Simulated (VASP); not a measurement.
# Cd4Hg2P5 (a cell with a defect) in VASP: notebook, part 3 of 3

VASP 6.6.1.

**4. Single point, LDA**

INCAR reads:

```
SYSTEM = Cd4Hg2P5
PREC     = Accurate       ! precision mode
ENCUT    = 520            ! plane-wave cutoff, eV
EDIFF    = 1E-6           ! SCF threshold, eV
ISMEAR   = -1             ! smearing method
SIGMA    = 0.1            ! smearing width, eV
LREAL    = .FALSE.        ! projectors in reciprocal space
LASPH    = .TRUE.         ! aspherical terms in the spheres
NELM     = 60             ! most SCF steps
ALGO     = Normal         ! electronic algorithm
ISIF     = 2              ! what is computed and relaxed
LWAVE    = .FALSE.        ! write WAVECAR
LCHARG   = .FALSE.        ! write CHGCAR
GGA      = CA             ! functional
NBANDS   = 60             ! bands
```

KPOINTS reads:

```
regular mesh
0
G
  3 3 2
  0 0 0
```

POSCAR reads:

```
Cd4Hg2P5
1.0
    3.9506190000      4.4579820000      0.0128220000
    3.9678130000     -4.4731660000     -0.0230220000
    1.2380830000     -0.0307980000     -7.1148870000
Cd P Hg
4 5 2
Direct
    0.1652034571      0.8413035292      0.0147962644
    0.8605395090      0.1349432020      0.4997499152
    0.6706348626      0.3674550745      0.9446912269
    0.3590586638      0.6300895230      0.4303860243
    0.1917372511      0.1030937925      0.6778546208
    0.0852255399      0.1824351012      0.1951565416
    0.0570100233      0.4530245848      0.9593963264
    0.4023436578      0.3471900682      0.2375795765
    0.3351667189      0.4164042613      0.7496530934
    0.5873544036      0.8596303294      0.9474705148
    0.8454771553      0.6222338333      0.4554423199
```

Potentials or basis: VASP PAW LDA potentials, release 64 (Cd, P, Hg).

Started as:

```sh
> cat potpaw_LDA.64/Cd/POTCAR potpaw_LDA.64/P/POTCAR potpaw_LDA.64/Hg/POTCAR > POTCAR
> mpirun -np 1 vasp_std > vasp.out
```

OUTCAR:

```text
SYSTEM = Cd4Hg2P5
   PREC = Accurate
   ENCUT = 520
   EDIFF = 1E-6
   ISMEAR = -1
   LREAL = .FALSE.
   LASPH = .TRUE.
   NELM = 60
   ISIF = 2
   GGA = CA

 ion  position               nearest neighbor table
   1  0.165  0.841  0.015-   7 2.43  10 2.50   6 2.61   5 2.71   4 3.48  10 3.54  11 3.54
   2  0.861  0.135  0.500-   6 2.41   5 2.48  11 2.91  11 3.11  10 3.57   3 3.77
   3  0.671  0.367  0.945-   7 2.31   8 2.49   9 2.59  10 3.01  10 3.04  11 3.66   2 3.77
   4  0.359  0.630  0.430-   8 2.34   9 2.48  11 2.93  11 3.04   1 3.48  10 3.64
   5  0.192  0.103  0.678-   9 2.11   2 2.48   1 2.71
   6  0.085  0.182  0.195-   8 2.09   7 2.24   2 2.41   1 2.61
   7  0.057  0.453  0.959-   9 2.17   6 2.24   3 2.31   1 2.43
   8  0.402  0.347  0.238-   6 2.09   4 2.34   3 2.49
   9  0.335  0.416  0.750-   5 2.11   7 2.17   4 2.48   3 2.59
  10  0.587  0.860  0.947-   1 2.50   3 3.01   3 3.04   1 3.54   2 3.57   4 3.64
  11  0.845  0.622  0.455-   2 2.91   4 2.93   4 3.04   2 3.11   1 3.54   3 3.66

  LATTYP: Found a triclinic cell.
 ALAT       =     7.9184531275
 B/A-ratio  =     0.7522436751
 C/A-ratio  =     1.2523267663
 COS(alpha) =     0.0067108198
 COS(beta)  =     0.5267703397
 COS(gamma) =     0.6617935397

  Lattice vectors:

 A1 = (  -7.9184320000,   0.0151840000,   0.0102000000)
 A2 = (  -3.9506190000,  -4.4579820000,  -0.0128220000)
 A3 = (  -5.2058960000,   4.5039640000,   7.1379090000)

Analysis of symmetry for initial positions (statically):
=====================================================================
 Subroutine PRICEL returns:
 Original cell was already a primitive cell.

 Routine SETGRP: Setting up the symmetry group for a
 triclinic supercell.

 Subroutine GETGRP returns: Found  1 space group operations
 (whereof  1 operations were pure point group operations)
 out of a pool of  2 trial point group operations.

The static configuration has the point symmetry C_1 .

Analysis of symmetry for dynamics (positions and initial velocities):
=====================================================================
 Subroutine PRICEL returns:
 Original cell was already a primitive cell.

 Routine SETGRP: Setting up the symmetry group for a
 triclinic supercell.

 Subroutine GETGRP returns: Found  1 space group operations
 (whereof  1 operations were pure point group operations)
 out of a pool of  2 trial point group operations.

The dynamic configuration has the point symmetry C_1 .

 Subroutine INISYM returns: Found  1 space group operations
 (whereof  1 operations are pure point group operations),
 and found     1 'primitive' translations

----------------------------------------------------------------------------------------

                                     Primitive cell

  volume of cell :     251.5235

  direct lattice vectors                    reciprocal lattice vectors
     3.950619000  4.457982000  0.012822000     0.126530371  0.112124863  0.021532581
     3.967813000 -4.473166000 -0.023022000     0.126102107 -0.111814930  0.022427419
     1.238083000 -0.030798000 -7.114887000    -0.000180010  0.000563870 -0.140584135

[... 66 lines left out ...]
  0.333333  0.333333  0.500000      2.000000
 -0.333333  0.333333  0.500000      2.000000
   k-points           NKPTS =     10   k-points in BZ     NKDIM =     10   number of bands    NBANDS=     60
   number of dos      NEDOS =    301   number of ions     NIONS =     11
   total plane-waves  NPLWV = 124416
   dimension x,y,z NGX =    48 NGY =   48 NGZ =   54
   dimension x,y,z NGXF=    96 NGYF=   96 NGZF=  108
   ions per type =               4   5   2
   NGX,Y,Z   is equivalent  to a cutoff of  13.40, 13.35, 12.43 a.u.
   NGXF,Y,Z  is equivalent  to a cutoff of  26.79, 26.69, 24.86 a.u.
 SYSTEM =  Cd4Hg2P5
   PREC   = accura    normal or accurate (medium, high low for compatibility)
   ISTART =      0    job   : 0-new  1-cont  2-samecut
   ICHARG =      2    charge: 1-file 2-atom 10-const
   ISPIN  =      1    spin polarized calculation?
   LNONCOLLINEAR =      F non collinear calculations
   LSORBIT =      F    spin-orbit coupling
   LASPH  =      T    aspherical Exc in radial PAW
   ENCUT  =  520.0 eV  38.22 Ry    6.18 a.u.  11.08 11.12 13.43*2*pi/ulx,y,z
   NELM   =     60;   NELMIN=  2; NELMDL= -5     # of ELM steps
   EDIFF  = 0.1E-05   stopping-criterion for ELM
   LREAL  =      F    real-space projection
   EDIFFG = 0.1E-04   stopping-criterion for IOM
   NSW    =      0    number of steps for IOM
   IBRION =     -1    ionic relax: 0-MD 1-quasi-New 2-CG
   NFREE  =      0    steps in history (QN), initial steepest desc. (CG)
   ISIF   =      2    stress and relaxation
   ISYM   =      2    0-nonsym 1-usesym 2-fastsym
   POTIM  = 0.5000    time-step for ionic-motion
   TEBEG  =    0.0;   TEEND  =   0.0 temperature during run
   PSTRESS=    0.0 pullay stress
   NELECT =      97.0000    total number of electrons
   NUPDOWN=      -1.0000    fix difference up-down
   EMIN   =  10.00;   EMAX   =-10.00  energy-range for DOS
   EFERMI =   0.00;   METHOD = LEGACY
   ISMEAR =    -1;   SIGMA  =   0.10  broadening in eV -4-tet -1-fermi 0-gaus
   EFERMI_NEDOS =   21; number of points for ismear=-14 and -15
   IALGO  =     38    algorithm
   IMIX   =      4    mixing-type and parameters
     AMIX     =   0.40;   BMIX     =  1.00
     AMIX_MAG =   1.60;   BMIX_MAG =  1.00
  volume/ion in A,a.u.               =      22.87       154.31
  Fermi-wavevector in a.u.,A,eV,Ry     =   1.191624  2.251843 19.319832  1.419968
  Thomas-Fermi vector in A             =   2.327681
   LORBIT       =      0    0 simple, 1 ext, 2 COOP (PROOUT), +10 PAW based schemes
   GGA     = CA    functional components
   LHFCALC =     F    Hartree Fock is set to
   AEXX    =    0.0000 exact exchange contribution
   IVDW    =     0    specifies the selected vdW correction
   LEPSILON=     F    determine dielectric tensor
   LRPA    =     F    only Hartree local field effects (RPA)
 non-spin polarized calculation
  energy-cutoff  :      520.00
  volume of cell :      251.52
 maximum number of plane-waves:      6792
 NGX is ok and might be reduce to    48
   NGX = 23   NGY = 23   NGZ = 27

 number of electron      97.0000002 magnetization

 Free energy of the ion-electron system (eV)
  ---------------------------------------------------
  ext. energy  EPLUGINS =         0.00000000
  ---------------------------------------------------
  free energy    TOTEN  =       -34.78327773 eV

  energy without entropy =      -34.64702797  energy(sigma->0) =      -34.71515285

 E-fermi :   3.3150     XC(G=0): -10.2015

 val. band max:        3.2075902310   @ k =  -0.0000   0.3333   0.5000
 cond. band min:       3.3421811472   @ k =   0.3333   0.3333   0.0000
 fundamental gap:      0.1345909162
 Fermi energy:         3.3149525520

 k-point     1 :       0.0000    0.0000    0.0000
  band No.  band energies     occupation
      1     -10.9124      2.00000
      2      -9.2712      2.00000
      3      -8.0016      2.00000
      4      -6.7423      2.00000
      5      -6.4260      2.00000
      6      -6.3516      2.00000
[... 619 lines left out ...]
     59       7.5487      0.00000
     60       7.8251      0.00000

------------------------ aborting loop because EDIFF is reached ----------------------------------------

  FORCE on cell =-STRESS in cart. coord.  units (eV):
  Direction    XX          YY          ZZ          XY          YZ          ZX
  --------------------------------------------------------------------------------------
  -------------------------------------------------------------------------------------
  Total        4.0326047      3.0517993      5.8165224      3.4302576      2.3490176     -2.5756568
  in kB       25.6872531     19.4396298     37.0506150     21.8503677     14.9629863    -16.4066534
  external PRESSURE =      27.3924993 kB  Pullay stress =       0.0000000 kB

 VOLUME and BASIS-vectors are now :
 -----------------------------------------------------------------------------
  energy-cutoff  :      520.00
  volume of cell :      251.52
      direct lattice vectors                 reciprocal lattice vectors
     3.950619000  4.457982000  0.012822000     0.126530371  0.112124863  0.021532581
     3.967813000 -4.473166000 -0.023022000     0.126102107 -0.111814930  0.022427419
     1.238083000 -0.030798000 -7.114887000    -0.000180010  0.000563870 -0.140584135

 POSITION                                       TOTAL-FORCE (eV/Angst)
 -----------------------------------------------------------------------------------
      4.00911     -3.02727     -0.12252        -0.704953     -2.309988     -0.383815
      4.55382      3.21726     -3.54774        -0.618300     -0.712097     -0.768862
      5.27702      1.31690     -6.72123        -1.246164     -0.885570      0.557973
      4.45143     -1.23107     -3.07205         0.777638     -1.385646     -0.468579
      2.00578      0.37273     -4.82277        -0.554596      1.260876     -0.227808
      1.30218     -0.44214     -1.39162        -0.019038     -0.041260      1.453330
      3.21055     -1.80185     -6.83570         0.309270      0.845443     -0.400014
      3.26123      0.23328     -1.69319         0.172845      1.808369     -0.049789
      3.90446     -0.39157     -5.33899        -0.131275     -0.122849     -0.167802
      6.90431     -1.25603     -6.75340         1.720041      1.527988      0.499382
      6.37294      0.97174     -3.24391         0.294531      0.014734     -0.044015
 -----------------------------------------------------------------------------------
    total drift:                                0.000455      0.000362     -0.000433

  FREE ENERGIE OF THE ION-ELECTRON SYSTEM (eV)
  ---------------------------------------------------
  free  energy   TOTEN  =       -34.7832777258 eV

  energy  without entropy=      -34.6470279663  energy(sigma->0) =      -34.71515285
```

It took 2.4 min on 1 thread of Intel Xeon 6975P-C (Granite Rapids), shared host; peak memory 0.32 GiB.

What came out:

```
Free energy            : -34.7833 eV
Pressure               : 2.7 GPa
Largest force          : 2.445 eV/Å
Band gap on the k mesh : none (metal or under the smearing width)
```

Forces on the atoms (eV/Å):
```
Cd  -0.705 -2.310 -0.384
Cd  -0.618 -0.712 -0.769
Cd  -1.246 -0.886  0.558
Cd   0.778 -1.386 -0.469
P   -0.555  1.261 -0.228
P   -0.019 -0.041  1.453
P    0.309  0.845 -0.400
P    0.173  1.808 -0.050
P   -0.131 -0.123 -0.168
Hg   1.720  1.528  0.499
Hg   0.295  0.015 -0.044
```

Caveat: the k mesh is coarse (spacing up to 0.44 Å⁻¹), so the values aren't converged. Spin-orbit coupling is left out, which matters for the levels of Hg.
